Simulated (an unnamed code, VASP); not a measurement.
# Cross-check of Tl2Te between VASP and the unnamed code, part 2 of 2

Aim: how closely do two programs agree when they are given the same cell, functional and k mesh? The cell is generated by rule, not measured, and may not be a known phase. The two relaxations start from unlike cells of this crystal (the structure described is the unnamed code's start), so only their ends are compared.

VASP 6.6.1 and the unnamed code.

So far: The starting structure; VASP: relaxation of cell and atoms, PBEsol.

The structure was built from a prototype and need not be the compound's stable phase.

### 3. The unnamed code: relaxation of cell and atoms, PBEsol

Level of this step: the unnamed code beside VASP: Kohn-Sham DFT, plane waves, PBEsol (unnamed code).

The unnamed code runs on its default PAW (the set named soft_2) files.

Its own start cell and the same functional, mesh and smearing now go to the unnamed code, which takes its cutoff from its data sets.

input.yaml reads:

```yaml
crystal:
  lattice:
    - [7.2996465413, 0.0, 0.0]
    - [0.0, 7.2996465413, 0.0]
    - [0.0, 0.0, 7.2996465413]
  atoms:
    - { symbol: Te, position: [-0.0253097304, -0.0253097304, 0.0253097304] }
    - { symbol: Te, position: [0.4746902696, 0.4746902696, 0.5253097304] }
    - { symbol: Tl, position: [0.257900777, 0.257900777, 0.2364349448] }
    - { symbol: Tl, position: [0.7522364988, 0.7522364988, 0.2477635012] }
    - { symbol: Tl, position: [0.7635650552, 0.257900777, 0.742099223] }
    - { symbol: Tl, position: [0.257900777, 0.7635650552, 0.742099223] }
kpoints:
  mp_grid: { grid: [4, 4, 4] }
hamiltonian:
  xc: pbesol
scf:
  occupations: { method: gaussian, width: 0.01 }
output:
  forces: true
  stress: true
  eigenvalues: true
relax:
  adjacent_minimum: "off"
  f_tol: 0.002
  max_steps: 120
  cell: { stress_tol: 0.03 }
```

Run with:

```
dft run input.yaml --threads 8 --pin off --max-ram 14336MiB --backend cpu --events-out ev --progress --plain --runs-dir out
```

Numbers of over 12 decimals in the logs are rounded to 6 here.

What it wrote:

```text
Engine: dft, aarch64-unknown-linux-gnu
Pseudopotentials: kind: paw
Pseudopotential: Te, paw, valence charge 16, recommended cutoff 420 eV (normal), Te.paw
Pseudopotential: Tl, paw, valence charge 13, recommended cutoff 420 eV (normal), Tl.paw
Functional definition: PBEsol
  exchange = pbesol_x
  correlation = pbesol_c
Crystal: 6 atoms, lattice volume = 388.960 Å³
Basis set: ecut = 420 eV, 7521 PW (Γ), exchange–correlation on 100×100×100 points (8 copies of the dense FFT grid, shifted against one another)
Bands: 51, of which v1, the nominal top of the filled ones, is band 42 counted from 1 (41 counted from 0)
Symmetry: 6 space group operations
Space group: R3m (ITA 160), of the structure as read, at distance tolerance 7.3e-5 Å
k-points: 13 of 64 (time reversal used)
Non-local potential: Te, projectors of the file, l = 0: 2, l = 1: 2, l = 2: 2, l = 3: 2
Non-local potential: Tl, projectors of the file, l = 0: 2, l = 1: 2, l = 2: 2, l = 3: 1
PAW form: soft (Blöchl's): semilocal exchange-correlation on the pseudo side does not see the compensation charge
PAW frozen core: Te, regenerated for the run's functional, and the local potential with it (the file was generated under x = pbe(κ = 0.804, μ = 0.219515), c = pbe(β = 0.066725))
PAW frozen core: Tl, regenerated for the run's functional, and the local potential with it (the file was generated under x = pbe(κ = 0.804, μ = 0.219515), c = pbe(β = 0.066725))
PAW one-centre angular grid: Te, 590 points (default); XC on 64 Gauss nodes
PAW one-centre angular grid: Tl, 590 points (default); XC on 64 Gauss nodes
Initial density: superposition of atomic densities (neutral atoms: chi_scale 0, normalization atom), corrected by the library's trained network
Initial wavefunctions: pseudopotential atomic-orbital guess
Functional: x = pbesol(κ = 0.804, μ = 0.123457), c = pbesol(β = 0.046)
SCF iter   1: F=—  HF=-58983.470433 eV  |F-HF|=—  |Δ(HF+E_count)|=         —  Δρ=3.47e-3  dr2=1.31e-1  ethr=1.77e-3  ⟨swp⟩=7.5  Hψ=2795  notcnv=0
preconditioner: auto → Resta (q_TF=auto, 2.113 Å⁻¹)  ε∞=3.0  [insulator: Δε(μ)=0.736 eV  Ē_g=10.764 eV  σ=0.010 eV  W_gap=1.00  n_scr=80 (ndim 8)  ℏωp=15.1 eV  f_vac=0.327  D(μ)=0.00/eV (n_scr^D=0)  ε∞_Penn≈3.0]
SCF iter   2: F=—  HF=-58983.444555 eV  |F-HF|=—  |Δ(HF+E_count)|=   2.59e-2  Δρ=1.34e-3  dr2=1.18e-2  ethr=1.56e-4  ⟨swp⟩=2.8  Hψ=950  notcnv=0  defer=38
SCF iter   3: F=—  HF=-58983.445603 eV  |F-HF|=—  |Δ(HF+E_count)|=   1.05e-3  Δρ=5.14e-4  dr2=2.52e-3  ethr=1.40e-5  ⟨swp⟩=2.1  Hψ=1251  notcnv=0  defer=38
SCF iter   4: F=—  HF=-58983.447181 eV  |F-HF|=—  |Δ(HF+E_count)|=   1.58e-3  Δρ=1.76e-4  dr2=3.15e-4  ethr=3.00e-6  ⟨swp⟩=2.0  Hψ=834  notcnv=0  defer=38
SCF iter   5: F=—  HF=-58983.447698 eV  |F-HF|=—  |Δ(HF+E_count)|=   5.18e-4  Δρ=5.27e-5  dr2=2.69e-5  ethr=3.75e-7  ⟨swp⟩=2.0  Hψ=847  notcnv=0  defer=38
SCF iter   6: F=—  HF=-58983.447443 eV  |F-HF|=—  |Δ(HF+E_count)|=   2.55e-4  Δρ=2.01e-5  dr2=2.55e-6  ethr=3.20e-8  ⟨swp⟩=2.0  Hψ=1171  notcnv=0  defer=38
SCF iter   7: F=—  HF=-58983.447450 eV  |F-HF|=—  |Δ(HF+E_count)|=   7.46e-6  Δρ=5.38e-6  dr2=1.82e-7  ethr=3.03e-9  ⟨swp⟩=2.0  Hψ=1171  notcnv=0  defer=38
SCF iter   8: F=-58983.447451 eV  HF=-58983.447451 eV  |F-HF|=3.39e-8  |Δ(HF+E_count)|=   5.85e-7  Δρ=2.25e-6  dr2=2.94e-8  ethr=1.19e-10  ⟨swp⟩=11.5  Hψ=3053  notcnv=0
SCF 1 converged in 8 iterations: F = -58983.447451 eV  dr2 = 2.94e-8
  greatest PAW one-centre occupation: 0.998 electrons in one spin orbital (limit 2), on the Te atom at site 0 (counted from 0), in its partial waves of l = 2
relax step   1: F+E_penalty+E_count = -58983.44745106 eV  Δ(F+E_penalty+E_count) = +0.000e0 eV  max|allowed force component| = 3.508e-1 eV/Å  Δτ_max = 0.0000 Å  P = +0.105 GPa  Ω = 388.960 Å³  (8 SCF iters, dr2 threshold 1.00e-7 eV, accepted)
[...]
relax step  28: F+E_penalty+E_count = -58986.16441016 eV  Δ(F+E_penalty+E_count) = -2.415e-4 eV  max|allowed force component| = 2.056e-2 eV/Å  Δτ_max = 0.0276 Å  P = +0.036 GPa  Ω = 207.530 Å³  energy of the carried Pulay correction = -3.496e-4 eV  (8 SCF iters, dr2 threshold 3.81e-8 eV, accepted)
[...]
relax step  29: F+E_penalty+E_count = -58986.16487719 eV  Δ(F+E_penalty+E_count) = -4.670e-4 eV  max|allowed force component| = 1.264e-3 eV/Å  Δτ_max = 0.0158 Å  P = -0.002 GPa  Ω = 208.485 Å³  energy of the carried Pulay correction = -5.311e-4 eV  (8 SCF iters, dr2 threshold 2.64e-8 eV, accepted)
[...]
relax step  30: F+E_penalty+E_count = -58986.16538489 eV  Δ(F+E_penalty+E_count) = -5.077e-4 eV  max|allowed force component| = 1.173e-3 eV/Å  Δτ_max = 0.0000 Å  P = -0.005 GPa  Ω = 208.485 Å³  stress off target by 1.69e-2 GPa  SCF on the basis re-selected at this cell (its energy is not comparable with the rows above)  (8 SCF iters)
basis re-selected at this cell: Δ(F+E_penalty+E_count) = -5.077e-4 eV, ΔP = -0.003 GPa vs the last step (what re-selecting the basis moved, of the pressure what is left beyond the Pulay correction that the steps carried, after the strain that the cell walked since its last selection, with what the two solves' SCF thresholds leave and, on support functions, any second-order correction that the steps lacked; it is no m [...]
SCF converged after 8 iterations
Free energy (F): -58986.165385 eV
Harris-Foulkes:  -58986.165385 eV  (|F-HF|=1.46e-11)
Internal energy: -58986.165054 eV  (E = F + TS)
E sigma→0 (E₀):  -58986.165219 eV
Entropy (-TS):   -0.000331 eV (-0.055 meV/atom)
Fermi energy:    7.579309 eV
--- Per-component energies (eV) ---
  E_band       = -635.973529
  E_kinetic    = 1693.045719
  E_local      = -6998.905247  (includes V_loc(G=0)·N_el)
  E_nonlocal   = 662.340326
  E_hartree    = 3317.367465
  E_xc         = -1162.129792
  E_vxc        = -776.890497  (∫ρ·V_xc dr)
  E_paw        = -49236.306809  (= ΣΔE_a)
  E_vpaw       = -1850.298515  (= ΣTr[D̂ρ^β])
  E_aug_tail   = -0.000234  (compensation charges beyond the density's cutoff)
  E_ewald      = -7262.479172
  E_core_change = 0.902691  (= ΣΔE_core)
  E_smearing   = -0.000331  (= −TS)
  E_closure    = 0.000000  (closes the sum)
  Σ components = -58986.165385   (vs F -58986.165385, Δ=0.00e0)
--- Forces (eV/Å), atoms counted from 1 ---
  atom   1  Te    -0.00015937    -0.00015937     0.00015937
  atom   2  Te     0.00083218     0.00083218    -0.00083218
  atom   3  Tl     0.00055805     0.00055805     0.00061562
  atom   4  Tl    -0.00117348    -0.00117348     0.00117348
  atom   5  Tl    -0.00061562     0.00055805    -0.00055805
  atom   6  Tl     0.00055805    -0.00061562    -0.00055805
  max |Σ_I F_I| component: 1.80e-7 eV/Å
--- Stress (GPa, compression-positive) ---
       -0.005094      -0.005879       0.005879
       -0.005879      -0.005094       0.005879
        0.005879       0.005879      -0.005094
  P = ⅓ Tr σ = -0.0051 GPa (-0.051 kbar)
--- Band table (eV; the first three rows and the last of 13) ---
  k-point 0: bands = [... 38 lower, 4.4313, 5.3102, 5.9254, 5.9254, 7.4047, 9.4363, 9.4363, 11.0882, ... 5 higher]
  k-point 1: bands = [... 38 lower, 5.3404, 5.8718, 6.0453, 6.7666, 7.8586, 9.4692, 9.6565, 10.1100, ... 5 higher]
  k-point 2: bands = [... 38 lower, 5.8847, 6.3797, 6.9339, 7.3675, 8.6162, 9.1990, 9.5622, 9.9624, ... 5 higher]
  k-point 12: bands = [... 38 lower, 5.9778, 6.7452, 7.1266, 7.1266, 8.2427, 9.1452, 9.1452, 9.5957, ... 5 higher]
--- Relaxed structure (28 steps of the walk, 26 accepted, 2 SCFs on fresh bases) ---
  F+E_penalty+E_count = -58986.16538489 eV   max|allowed force component| = 1.173e-3 eV/Å   (the final SCF, on the basis selected at the relaxed cell)
  cell:  # Å, volume = 208.4847 Å³
    - [6.268450, 1.552102, -1.552102]
    - [1.552102, 6.268450, -1.552102]
    - [-1.552102, -1.552102, 6.268450]
  atoms:
    - { symbol: Te, position: [-0.119185, -0.119185, 0.119185] }
    - { symbol: Te, position: [0.360559, 0.360559, 0.639441] }
    - { symbol: Tl, position: [0.342385, 0.342385, 0.138499] }
    - { symbol: Tl, position: [0.693337, 0.693337, 0.306663] }
    - { symbol: Tl, position: [0.861501, 0.342385, 0.657615] }
    - { symbol: Tl, position: [0.342385, 0.861501, 0.657615] }
```

It took 81 s on 8 threads of Arm Neoverse V2, shared host; peak memory 1.2 GiB.

The column dr2 measures how far the density is from self-consistency, as an energy; F and HF (Harris–Foulkes) agree once it is small.

### 4. Differences

Known differences besides the potentials themselves: the data sets hold 84 valence electrons in the unnamed code (on its default PAW (the set named soft_2) files) and 64 in VASP; the cutoff is 420 eV in the unnamed code and 500 eV in VASP; the unnamed code makes its cores anew for this functional, VASP keeps those of its PBE data sets; the unnamed code adds a Pulay correction to the stress that steers its cell, VASP none. Total energies have different zeros and are not compared.

Both answers:

```tsv
quantity	unnamed code	VASP	difference
volume (Å³)	208.48	208.02	+0.22 %
edge a after relaxation, in the typed setting (Å)	6.642	6.636	+0.09 %
```

### 5. Results

```yaml
difference_in_volume_relaxation_of_cell_and_atoms_pbesol: 0.22 %
```

In words: The difference in volume is 0.22 % (relaxation of cell and atoms, PBEsol), within the 1.2 % picked in this series as the mark of a large difference, as far as the stopping tolerances let one tell. The data sets hold unlike numbers of valence electrons (84 in the unnamed code and 64 in VASP), so part of the differences may come from the potentials. How closely two codes agree says nothing of how well the functional describes the real material.

[Lines on the potential files, build, host, timing and source positions are cut from VASP's logs without a mark.]

[Logs are printed without paths, hosts, clocks, repeated set-up lines and the standing remarks that a program may print on its own settings, such as how far it seeks lower states.]

[Hosts, paths, dates, database ids (printed as entryN), source tags and the programs' standing remarks are cut or masked in the printed files.]

[VASP runs that did not converge can be left out without a line of their own.]
